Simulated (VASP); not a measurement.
**A VASP study of FeO (Wuestite) (r2SCAN): structure first, properties next**

What structure does FeO (Wuestite) take at this level, and what are its properties? The steps: magnetic order: ferromagnetic, magnetic order: antiferromagnetic, q = (0, 0, 1/2), magnetic order: antiferromagnetic, q = (1/2, 1/2, 0), the orders side by side, relaxing cell and atoms (r2SCAN), second relaxation, density, ELF and potential (r2SCAN), band structure (r2SCAN), total and projected DOS (r2SCAN), volume scan with r2SCAN, fit for r2SCAN and band structure (r2SCAN), changed input. The start is a cell from a database of measured crystal structures.

Calculated with VASP 6.6.1; r2SCAN, spin-polarised from a ferromagnetic start (one magnetic atom a cell); plane waves and PAW (Fe, O), in the first sound run; inputs show where later runs differ.

## Step 1: Set-up

Symmetry: Fm-3m, No. 225, cubic system. Conventional cell: a = 4.326 Å, b = 4.326 Å, c = 4.326 Å, α = 90.00°, β = 90.00°, γ = 90.00°. Fe has 6 O at 2.16 Å nearest. Nearest to O lie 6 Fe at 2.16 Å. Farther neighbours and most contacts between anions are not listed.

## Step 2: Magnetic order: ferromagnetic

The properties of a magnet depend on its order, so a few collinear patterns are compared first on the cell as listed, beginning with all moments parallel. r2SCAN adds the kinetic-energy density, costs more than a GGA and is run with LASPH.

INCAR reads:

```
SYSTEM = FeO
PREC = Accurate
ENCUT = 520
EDIFF = 1E-06
NELM = 100
ISMEAR = 0
SIGMA = 0.05
LREAL = .FALSE.
ALGO = Normal
METAGGA = R2SCAN
LASPH = .TRUE.
NBANDS = 16
ISPIN = 2
MAGMOM = 3 0
LMAXMIX = 4
LORBIT = 11
LWAVE = .FALSE.
LCHARG = .FALSE.
KPAR = 4
ISIF = 2
```

POSCAR reads:

```
FeO
1.0
    0.0000000000      2.1630000000      2.1630000000
    2.1630000000      0.0000000000      2.1630000000
    2.1630000000      2.1630000000      0.0000000000
Fe O
1 1
Direct
    0.0000000000      0.0000000000      0.0000000000
    0.5000000000      0.5000000000      0.5000000000
```

KPOINTS reads:

```
Automatic mesh
0
Gamma
9 9 9
0 0 0
```

The projector-augmented-wave data sets are Fe and O (PBE family, release 64).

Launch:

```
mpirun -np 4 vasp_std
```

The program printed:

```text
[banner, memory and clock lines left out]
running    4 mpi-ranks, on    1 nodes
 distrk:  each k-point on    1 cores,    4 groups
 distr:  one band on    1 cores,    1 groups

 POSCAR found type information on POSCAR FeO
 POSCAR found :  2 types and       2 ions
|                                                                             |
|               ----> ADVICE to this user running VASP <----                  |
|                                                                             |
|     You enforced a specific xc type in the INCAR file but a different       |
|     [... a line on the potential file left out ...]
|     I HOPE YOU KNOW WHAT YOU ARE DOING!                                     |
|                                                                             |

 LDA part: xc-table for (None), standard interpolation
 POSCAR, INCAR and KPOINTS ok, starting setup
 FFT: planning ... GRIDC
 FFT: planning ... GRID_SOFT
 FFT: planning ... GRID
 WAVECAR not read
 entering main loop
       N       E                     dE             d eps       ncg     rms          rms(c)
DAV:   1     0.561536888323E+02    0.56154E+02   -0.70765E+03  2400   0.106E+03
DAV:   2    -0.246447046141E+02   -0.80798E+02   -0.68427E+02  2480   0.222E+02
DAV:   3    -0.283565477538E+02   -0.37118E+01   -0.36241E+01  2744   0.513E+01
DAV:   4    -0.283850120867E+02   -0.28464E-01   -0.28462E-01  2720   0.442E+00
DAV:   5    -0.283853426014E+02   -0.33051E-03   -0.33051E-03  2832   0.483E-01    0.179E+01
DAV:   6    -0.234126133922E+02    0.49727E+01   -0.22302E+01  2808   0.753E+01    0.239E+01
DAV:   7    -0.228041457633E+02    0.60847E+00   -0.30511E+00  2784   0.377E+01    0.113E+01
DAV:   8    -0.228044469733E+02   -0.30121E-03   -0.14372E-01  2536   0.342E+00    0.597E+00
DAV:   9    -0.228034227348E+02    0.10242E-02   -0.51607E-02  2792   0.269E+00    0.477E-01
DAV:  10    -0.228028577483E+02    0.56499E-03   -0.14455E-02  2760   0.186E+00    0.389E-01
DAV:  11    -0.228028479897E+02    0.97586E-05   -0.31380E-03  2936   0.930E-01    0.132E-01
DAV:  12    -0.228028791772E+02   -0.31187E-04   -0.45638E-04  3016   0.367E-01    0.399E-02
DAV:  13    -0.228029174067E+02   -0.38230E-04   -0.50793E-05  2776   0.665E-02    0.215E-02
DAV:  14    -0.228029256612E+02   -0.82545E-05   -0.26765E-05  2744   0.752E-02    0.923E-03
DAV:  15    -0.228029247122E+02    0.94903E-06   -0.16055E-06  2304   0.201E-02
   1 F= -.22802925E+02 E0= -.22801728E+02  d E =-.239303E-02  mag=     4.0026
```

Run time: 12 s. Hardware: 4 MPI ranks of Intel Xeon 6975P-C (Granite Rapids), shared host; peak memory 0.59 GiB.

The logs omit lines about the potential files and the build; timing stands in the text.

Parts of OUTCAR (step 2):

```text
ion  position               nearest neighbor table
   1  0.000  0.000  0.000-   2 2.16   2 2.16   2 2.16   2 2.16   2 2.16   2 2.16
   2  0.500  0.500  0.500-   1 2.16   1 2.16   1 2.16   1 2.16   1 2.16   1 2.16

  LATTYP: Found a face centered cubic cell.
 ALAT       =     4.3260000000

 Subroutine GETGRP returns: Found 48 space group operations
 (whereof 48 operations were pure point group operations)

The static configuration has the point symmetry O_h .

 Found     35 irreducible k-points:

   k-points           NKPTS =     35   k-points in BZ     NKDIM =     35   number of bands    NBANDS=     16

   dimension x,y,z NGX =    24 NGY =   24 NGZ =   24
   dimension x,y,z NGXF=    48 NGYF=   48 NGZF=   48

   ENCUT  =  520.0 eV  38.22 Ry    6.18 a.u.   5.69  5.69  5.69*2*pi/ulx,y,z

   NELECT =      14.0000    total number of electrons

 k-points in reciprocal lattice and weights: Automatic mesh
   0.00000000  0.00000000  0.00000000       0.001
   0.11111111  0.00000000  0.00000000       0.011
   0.22222222  0.00000000  0.00000000       0.011
   0.33333333  0.00000000  0.00000000       0.011
   0.44444444  0.00000000  0.00000000       0.011
   0.11111111  0.11111111  0.00000000       0.008
   0.22222222  0.11111111  0.00000000       0.033
   0.33333333  0.11111111  0.00000000       0.033
   0.44444444  0.11111111  0.00000000       0.033
[...]
-0.33333333  0.44444444  0.11111111       0.033
  -0.33333333  0.44444444  0.22222222       0.033

 average (electrostatic) potential at core
       1 -49.3931       2 -73.9282

 E-fermi :   6.4048

 spin component 1
 k-point     1 :       0.0000    0.0000    0.0000
  band No.  band energies     occupation
    ...
      6       1.6360      1.00000
      7       1.9785      1.00000
      8       1.9785      1.00000
      9       1.9785      1.00000
     10       6.3542      0.92359
     11      22.0810      0.00000
     12      23.4447      0.00000
     13      23.4447      0.00000
     14      23.4447      0.00000
     15      27.3211      0.00000
    ...

 k-point     2 :       0.1111    0.0000    0.0000
  band No.  band energies     occupation
    ...
      5       1.6524      1.00000
      6       1.6524      1.00000
      7       2.1204      1.00000
      8       2.8910      1.00000
      9       2.8910      1.00000
     10       7.1649      0.00000
     11      20.0685      0.00000
     12      23.0734      0.00000
     13      23.0734      0.00000
     14      24.4313      0.00000
    ...

 k-point     3 :       0.2222    0.0000    0.0000
  band No.  band energies     occupation
    ...
      5       1.8600      1.00000
      6       1.8601      1.00000
      7       2.3462      1.00000
      8       3.8819      1.00000
      9       3.8819      1.00000
     10       8.6925      0.00000
     11      17.5794      0.00000
     12      21.6719      0.00000
     13      21.6719      0.00000
     14      24.9275      0.00000
    ...

 k-point     4 :       0.3333    0.0000    0.0000
  band No.  band energies     occupation
    ...
      5       2.1057      1.00000
      6       2.1058      1.00000
      7       2.6524      1.00000
      8       4.6678      1.00000
      9       4.6678      1.00000
     10       9.9616      0.00000
     11      15.7555      0.00000
     12      20.1379      0.00000
     13      20.1380      0.00000
     14      25.3580      0.00000
    ...

 k-point     5 :       0.4444    0.0000    0.0000
  band No.  band energies     occupation
    ...
      5       2.2719      1.00000
      6       2.2720      1.00000
      7       2.9030      1.00000
      8       5.1107      1.00000
      9       5.1108      1.00000
     10      10.4779      0.00000
     11      14.9912      0.00000
     12      19.2327      0.00000
     13      19.2327      0.00000
     14      25.8445      0.00000
    ...

 k-point     6 :       0.1111    0.1111    0.0000
  band No.  band energies     occupation
    ...
      5       1.4669      1.00000
      6       1.6763      1.00000
      7       2.4449      1.00000
      8       2.4449      1.00000
      9       2.9160      1.00000
     10       7.4894      0.00000
     11      20.1952      0.00000
     12      22.4603      0.00000
     13      22.4603      0.00000
     14      23.6303      0.00000
    ...

  Total       -1.0037899     -1.0037899     -1.0037899      0.0000000      0.0000000      0.0000000
  in kB      -79.4609684    -79.4609684    -79.4609684      0.0000000      0.0000000      0.0000000
  external PRESSURE =     -79.4609684 kB  Pullay stress =       0.0000000 kB

  energy-cutoff  :      520.00
  volume of cell :       20.24
      direct lattice vectors                 reciprocal lattice vectors
     0.000000000  2.163000000  2.163000000    -0.231160425  0.231160425  0.231160425
     2.163000000  0.000000000  2.163000000     0.231160425 -0.231160425  0.231160425
     2.163000000  2.163000000  0.000000000     0.231160425  0.231160425 -0.231160425

 POSITION                                       TOTAL-FORCE (eV/Angst)
 -----------------------------------------------------------------------------------
      0.00000      0.00000      0.00000         0.000000     -0.000000      0.000000
      2.16300      2.16300      2.16300        -0.000000      0.000000     -0.000000
 -----------------------------------------------------------------------------------
    total drift:                                0.000000     -0.000000      0.000000

  FREE ENERGIE OF THE ION-ELECTRON SYSTEM (eV)
  ---------------------------------------------------
  free  energy   TOTEN  =       -22.8029247122 eV

  energy  without entropy=      -22.8005316855  energy(sigma->0) =      -22.80172820

 total charge
# of ion       s       p       d       tot
------------------------------------------
    1        0.276   0.353   6.055   6.685
    2        1.557   3.474   0.000   5.031
--------------------------------------------------
tot          1.834   3.827   6.055  11.716

 magnetization (x)
# of ion       s       p       d       tot
------------------------------------------
    1        0.029   0.017   3.641   3.687
    2        0.030   0.246   0.000   0.276
--------------------------------------------------
tot          0.059   0.264   3.641   3.963

[... 6 further parts left out ...]
```

The k-mesh is coarse for a metal. The PAW data sets were made with PBE, which is usual practice but a small mismatch for other functionals. At this level the cell is under a tension of 7.9 GPa, so at these settings it is away from equilibrium. Oxides and halides of Fe are often magnetic insulators, and a metal at this level, without U or exact exchange, may be an artefact.

This step gave:

```
SCF cycles                                        : 15
electrons                                         : 14
bands                                             : 16
irreducible k-points                              : 35
symmetry operations                               : 48
free energy (TOTEN)                               : -22.80 eV
energy at zero smearing                           : -22.80 eV
Fermi energy                                      : 6.405 eV
pressure                                          : -7.946 GPa
moment of the cell, from the last line of the log : 4.003 μB
metallic                                          : yes
```

Spin moment in the PAW sphere by atom:

```csv
atom,spin moment in the PAW sphere (μB)
Fe1,3.69
O2,0.28
```

The run ends ferromagnetic with a largest moment of 3.69 μB, and the mesh shows no gap.

## Step 3: Magnetic order: antiferromagnetic, q = (0, 0, 1/2)

This step: r2SCAN, spin-polarised from an antiferromagnetic start; plane waves and PAW (Fe, O) (VASP 6.6.1).

System of this step: FeO (Wuestite). It takes space group Fm-3m (No. 225, cubic). Conventional cell: a = 4.326 Å, b = 4.326 Å, c = 4.326 Å, α = 90.00°, β = 90.00°, γ = 90.00°. Nearest to Fe lie 6 O at 2.16 Å. Nearest to O lie 6 Fe at 2.16 Å. Farther neighbours and most contacts between anions are not listed.

Next, a pattern with opposite moments, which needs a doubled cell; q is given in the reciprocal vectors of the primitive cell.

INCAR: that of step 2 with these lines changed.

```diff
@@ -11,5 +11,5 @@
 LASPH = .TRUE.
-NBANDS = 16
+NBANDS = 22
 ISPIN = 2
-MAGMOM = 3 0
+MAGMOM = 3 -3 0 0
 LMAXMIX = 4
```

POSCAR reads:

```
FeO
1.0
    0.0000000000      2.1630000000      2.1630000000
    2.1630000000      0.0000000000      2.1630000000
    4.3260000000      4.3260000000      0.0000000000
Fe O
2 2
Direct
    0.0000000000      0.0000000000      0.0000000000
    0.0000000000      0.0000000000      0.5000000000
    0.5000000000      0.5000000000      0.2500000000
    0.5000000000      0.5000000000      0.7500000000
```

KPOINTS is that of step 2.

Launch:

```
mpirun -np 4 vasp_std
```

The program printed:

```text
[banner, memory and clock lines left out]
running    4 mpi-ranks, on    1 nodes
 distrk:  each k-point on    1 cores,    4 groups
 distr:  one band on    1 cores,    1 groups

 POSCAR found type information on POSCAR FeO
 POSCAR found :  2 types and       4 ions
 [... a notice as in an earlier step ...]

 LDA part: xc-table for (None), standard interpolation
 POSCAR, INCAR and KPOINTS ok, starting setup
 FFT: planning ... GRIDC
 FFT: planning ... GRID_SOFT
 FFT: planning ... GRID
 WAVECAR not read
 entering main loop
       N       E                     dE             d eps       ncg     rms          rms(c)
DAV:   1     0.233265440430E+03    0.23327E+03   -0.13934E+04  7568   0.158E+03
DAV:   2    -0.255919703166E+02   -0.25886E+03   -0.23992E+03  7664   0.358E+02
DAV:   3    -0.556386179461E+02   -0.30047E+02   -0.28461E+02  9214   0.141E+02
DAV:   4    -0.566426222053E+02   -0.10040E+01   -0.99883E+00  8202   0.281E+01
DAV:   5    -0.566637645665E+02   -0.21142E-01   -0.21130E-01  9098   0.382E+00    0.247E+01
DAV:   6    -0.472279376711E+02    0.94358E+01   -0.72313E+01  9974   0.114E+02    0.327E+01
DAV:   7    -0.453224639484E+02    0.19055E+01   -0.12777E+01  7898   0.690E+01    0.146E+01
DAV:   8    -0.454441971071E+02   -0.12173E+00   -0.13786E+00  9062   0.862E+00    0.910E+00
DAV:   9    -0.454309816940E+02    0.13215E-01   -0.54000E-01 11766   0.769E+00    0.145E+00
DAV:  10    -0.454596155389E+02   -0.28634E-01   -0.13111E-01 10702   0.533E+00    0.725E-01
DAV:  11    -0.454596760465E+02   -0.60508E-04   -0.35608E-02 11188   0.239E+00    0.265E-01
DAV:  12    -0.454607147359E+02   -0.10387E-02   -0.24834E-03  9972   0.638E-01    0.141E-01
DAV:  13    -0.454608745354E+02   -0.15980E-03   -0.31583E-04 10458   0.274E-01    0.106E-01
DAV:  14    -0.454610062828E+02   -0.13175E-03   -0.52865E-04 10880   0.152E-01    0.365E-02
DAV:  15    -0.454610119059E+02   -0.56231E-05   -0.22701E-05 10976   0.475E-02    0.154E-02
DAV:  16    -0.454610125086E+02   -0.60265E-06   -0.15256E-05  8568   0.380E-02    0.819E-03
DAV:  17    -0.454610124719E+02    0.36713E-07   -0.19351E-06  5802   0.316E-02
   1 F= -.45461012E+02 E0= -.45457054E+02  d E =-.791657E-02  mag=     0.0000
```

Run time: 72 s. Hardware: 4 MPI ranks; peak memory 1.1 GiB.

Parts of OUTCAR (step 3):

```text
  LATTYP: Found a trigonal (rhomboedric) cell.
 ALAT       =     5.2982463136
 COS(alpha) =     0.8333333333

 Subroutine GETGRP returns: Found 12 space group operations
 (whereof 12 operations were pure point group operations)

The static configuration has the point symmetry D_3d.

 Found     85 irreducible k-points:

   k-points           NKPTS =     85   k-points in BZ     NKDIM =     85   number of bands    NBANDS=     22

   dimension x,y,z NGX =    24 NGY =   24 NGZ =   48
   dimension x,y,z NGXF=    48 NGYF=   48 NGZF=   96

   ENCUT  =  520.0 eV  38.22 Ry    6.18 a.u.   5.69  5.69 11.38*2*pi/ulx,y,z

   NELECT =      28.0000    total number of electrons

 E-fermi :   6.3033

 spin component 1
 k-point     1 :       0.0000    0.0000    0.0000
  band No.  band energies     occupation
    ...
     11       2.2920      1.00000
     12       3.5548      1.00000
     13       3.5548      1.00000
     14       6.1289      1.00000
     15       6.1290      1.00000
     16       6.8652      0.00000
     17       7.0711      0.00000
     18       8.6755      0.00000
     19       8.6755      0.00000
     20      10.8284      0.00000
    ...

 k-point     2 :       0.1111    0.0000    0.0000
  band No.  band energies     occupation
    ...
     11       2.5948      1.00000
     12       3.8298      1.00000
     13       3.8344      1.00000
     14       6.0567      1.00000
     15       6.2324      0.97744
     16       7.0739      0.00000
     17       7.6767      0.00000
     18       8.4971      0.00000
     19       8.5690      0.00000
     20      11.6117      0.00000
    ...

 k-point     3 :       0.2222    0.0000    0.0000
  band No.  band energies     occupation
    ...
     10       2.6930      1.00000
     11       2.7427      1.00000
     12       4.1175      1.00000
     13       4.1210      1.00000
     14       5.9085      1.00000
     15       6.4916      0.00000
     16       7.1775      0.00000
     17       8.4313      0.00000
     18       8.4451      0.00000
     19       9.1954      0.00000
    ...

 k-point     4 :       0.3333    0.0000    0.0000
  band No.  band energies     occupation
    ...
     10       2.7579      1.00000
     11       2.8076      1.00000
     12       4.0620      1.00000
     13       4.1500      1.00000
     14       5.8389      1.00000
     15       6.7593      0.00000
     16       7.3703      0.00000
     17       8.5615      0.00000
     18       8.6548      0.00000
     19      10.4029      0.00000
    ...

  Total       -1.6803980     -1.6803980     -1.6803980      0.7086486     -0.7086486     -0.7086486
  in kB      -66.5109548    -66.5109548    -66.5109548     28.0486494    -28.0486494    -28.0486494
  external PRESSURE =     -66.5109548 kB  Pullay stress =       0.0000000 kB

  energy-cutoff  :      520.00
  volume of cell :       40.48
      direct lattice vectors                 reciprocal lattice vectors
     0.000000000  2.163000000  2.163000000    -0.231160425  0.231160425  0.231160425
     2.163000000  0.000000000  2.163000000     0.231160425 -0.231160425  0.231160425
     4.326000000  4.326000000  0.000000000     0.115580213  0.115580213 -0.115580213

 POSITION                                       TOTAL-FORCE (eV/Angst)
 -----------------------------------------------------------------------------------
      0.00000      0.00000      0.00000        -0.000000     -0.000000      0.000000
      2.16300      2.16300      0.00000        -0.000000     -0.000000     -0.000000
      2.16300      2.16300      2.16300        -0.000000     -0.000000     -0.000000
      4.32600      4.32600      2.16300         0.000000      0.000000      0.000000
 -----------------------------------------------------------------------------------
    total drift:                               -0.000000     -0.000000     -0.000000

  FREE ENERGIE OF THE ION-ELECTRON SYSTEM (eV)
  ---------------------------------------------------
  free  energy   TOTEN  =       -45.4610124719 eV

  energy  without entropy=      -45.4530959029  energy(sigma->0) =      -45.45705419

 total charge
# of ion       s       p       d       tot
------------------------------------------
    1        0.274   0.349   6.085   6.708
    2        0.274   0.349   6.085   6.708
    3        1.561   3.466   0.000   5.026
    4        1.561   3.466   0.000   5.026
--------------------------------------------------
tot          3.669   7.630  12.171  23.470

 magnetization (x)
# of ion       s       p       d       tot
------------------------------------------
    1        0.010   0.004   3.560   3.575
    2       -0.010  -0.004  -3.560  -3.575
    3        0.000   0.000   0.000   0.000
    4        0.000   0.000   0.000   0.000
--------------------------------------------------
tot          0.000   0.000   0.000   0.000

[... 6 further parts left out ...]
```

At this level the cell is under a tension of 6.7 GPa, so at these settings it is away from equilibrium.

This step gave:

| Quantity | Value |
| --- | --- |
| SCF cycles | 17 |
| electrons | 28 |
| bands | 22 |
| irreducible k-points | 85 |
| symmetry operations | 12 |
| free energy (TOTEN) | -45.46 eV |
| energy at zero smearing | -45.46 eV |
| Fermi energy | 6.303 eV |
| pressure | -6.651 GPa |

Spin moment in the PAW sphere by atom:

| atom | spin moment in the PAW sphere (μB) |
| --- | --- |
| Fe1 | 3.58 |
| Fe2 | -3.58 |
| O3 | 0.00 |
| O4 | 0.00 |

The energy lies +36.6 meV an atom from the first pattern. The run ends antiferromagnetic with a largest moment of 3.58 μB, and the mesh shows no gap.

(Part 1 of 6 ends here.)

[Lines on the potential files, build, host, timing and source positions are cut from VASP's logs without a mark.]

[Logs are printed without paths, hosts, clocks, repeated set-up lines and the standing remarks that a program may print on its own settings, such as how far it seeks lower states.]

[Hosts, paths, dates, database ids (printed as entryN), source tags and the programs' standing remarks are cut or masked in the printed files.]

[A measured line is paired with the nearest computed mode of its activity, which favours agreement.]

[In band tables of VASP the shares of atoms and orbitals are scaled to a sum of 1 inside the atoms' spheres.]
